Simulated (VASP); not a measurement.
Calculation: PBEsol GGA with D4 dispersion, VASP's PBE PAW potentials (set 64) (plane waves; VASP 6.6.1).

Input for VASP

### POSCAR
```
MnAs
5.716230
  0.6555859369   0.0000000000   0.0000000000
 -0.3277929684   0.5677540967   0.0000000000
  0.0000000000   0.0000000000   1.0000000000
Mn As
2 2
direct
  0.0101960000   0.0136840000  -0.0071340000
  0.0151480000   0.0019370000   0.5192440000
  0.6443760000   0.3195980000   0.7444530000
  0.3302800000   0.6647810000   0.2434370000
```

### KPOINTS
```
K-points
0
G
5 5 3
0 0 0
```

INCAR:
```
! general
SYSTEM =MnAs
PREC   =Accurate
ENCUT  =300   ! plane-wave cut-off (eV)
LREAL  =.FALSE.   ! projection in real space or not
LASPH  =.TRUE.

! electronic loop
EDIFF  =1E-6   ! SCF stop (eV)
NELM   =100
ALGO   =Normal   ! blocked Davidson
LMAXMIX=4

! smearing
ISMEAR =-1
SIGMA  =0.1   ! width (eV)

! functional
GGA    =PS
IVDW   =13   ! D4

! spin
ISPIN  =2   ! spin-polarised

! ions
ISIF   =2

! output
LWAVE  =.FALSE.
LCHARG =.FALSE.
LORBIT =11
```

POTCAR, in this order: Mn_pv As (PBE.64 set). Program: vasp_std. The INCAR's line for the spin-polarised start is left out here.

The resulting files:

File OSZICAR:
```
       N       E                     dE             d eps       ncg     rms          rms(c)
DAV:   1     0.245885522238E+03    0.24589E+03   -0.14992E+04  4528   0.103E+03
DAV:   2    -0.185958881815E+02   -0.26448E+03   -0.25354E+03  4070   0.328E+02
DAV:   3    -0.327853779865E+02   -0.14189E+02   -0.13858E+02  4556   0.830E+01
DAV:   4    -0.330470385520E+02   -0.26166E+00   -0.26090E+00  4348   0.108E+01
DAV:   5    -0.330501667539E+02   -0.31282E-02   -0.31274E-02  4482   0.135E+00    0.182E+01
DAV:   6    -0.337643785280E+02   -0.71421E+00   -0.39181E+01  4156   0.619E+01    0.220E+01
DAV:   7    -0.299894069097E+02    0.37750E+01   -0.16741E+01  4118   0.445E+01    0.588E+00
DAV:   8    -0.301182127477E+02   -0.12881E+00   -0.14481E+00  4376   0.875E+00    0.386E+00
DAV:   9    -0.301241280145E+02   -0.59153E-02   -0.76851E-01  4774   0.927E+00    0.372E+00
DAV:  10    -0.300693331048E+02    0.54795E-01   -0.31857E-01  4688   0.537E+00    0.117E+00
DAV:  11    -0.300720872433E+02   -0.27541E-02   -0.19954E-02  4148   0.106E+00    0.674E-01
DAV:  12    -0.300721013471E+02   -0.14104E-04   -0.44228E-03  4272   0.645E-01    0.266E-01
DAV:  13    -0.300722251996E+02   -0.12385E-03   -0.11436E-03  4628   0.397E-01    0.714E-02
DAV:  14    -0.300722390149E+02   -0.13815E-04   -0.15280E-04  4440   0.147E-01    0.196E-02
DAV:  15    -0.300722402685E+02   -0.12536E-05   -0.13297E-05  4160   0.377E-02    0.107E-02
DAV:  16    -0.300722393772E+02    0.89121E-06   -0.12193E-06  2246   0.930E-03
   1 F= -.30963230E+02 E0= -.30916235E+02  d E =-.939909E-01  mag=     6.4180
```

### OUTCAR
```
------------------------ aborting loop because EDIFF is reached ----------------------------------------
  Edisp (eV):   -0.89099
  FORCE on cell =-STRESS in cart. coord.  units (eV):
  Direction    XX          YY          ZZ          XY          YZ          ZX
  --------------------------------------------------------------------------------------
  Total      -4.14571    -4.62771    -5.19983     0.43049     0.17218     0.22362
  in kB     -95.54117  -106.64918  -119.83419     9.92108     3.96812     5.15351
  external pressure =     -107.34 kB  Pullay stress =        0.00 kB
  volume of cell :       69.52
      direct lattice vectors                 reciprocal lattice vectors
     3.747480000  0.000000000  0.000000000     0.266845987  0.154063597  0.000000000
    -1.873740000  3.245413000  0.000000000     0.000000000  0.308127194  0.000000000
     0.000000000  0.000000000  5.716230000     0.000000000  0.000000000  0.174940477
 POSITION                                       TOTAL-FORCE (eV/Angst)
 -----------------------------------------------------------------------------------
      0.01257      0.04441      5.67545        -0.265997     -0.338985      0.460382
      0.05314      0.00629      2.96812        -0.542243     -0.251293     -1.004780
      1.81594      1.03723      4.25546         0.694972      0.462402      0.318057
     -0.00791      2.15749      1.39154         0.113268      0.127876      0.226340
 -----------------------------------------------------------------------------------
    total drift:                                0.002508      0.000153      0.003094
  FREE ENERGIE OF THE ION-ELECTRON SYSTEM (eV)
  ---------------------------------------------------
  free  energy   TOTEN  =       -30.9632299598 eV

  energy  without entropy=      -30.8692391009  energy(sigma->0) =      -30.91623453

 total charge

# of ion       s       p       d       tot
------------------------------------------
    1        0.282   6.238   5.038  11.558
    2        0.283   6.239   5.043  11.565
    3        1.228   1.515   0.054   2.796
    4        1.235   1.468   0.040   2.744
--------------------------------------------------
tot          3.028  15.459  10.175  28.663

 magnetization (x)

# of ion       s       p       d       tot
------------------------------------------
    1        0.035   0.026   3.179   3.240
    2        0.034   0.026   3.174   3.233
    3        0.009  -0.137   0.010  -0.118
    4        0.013  -0.132   0.007  -0.112
--------------------------------------------------
tot          0.091  -0.218   6.370   6.244
```
(Selected blocks of OUTCAR.)

At this cut-off the stress carries a Pulay error, which pulls relaxed volumes low. The run has a spin-polarised start. Other spin orders were not tried in this run.

The structure comes from a computed database's MnAs entry; how it stands against other phases isn't given here. The cell was not relaxed at this level, atoms are displaced from their ideal sites. The k-mesh is coarse (spacing up to 0.39 per Å, 2π included), so the numbers may not be converged in it. The run is one of a series of settings (GGA = PS, IVDW = 13, POTCAR Mn_pv As (PBE.64 set) against the base run), some of them coarse on purpose.
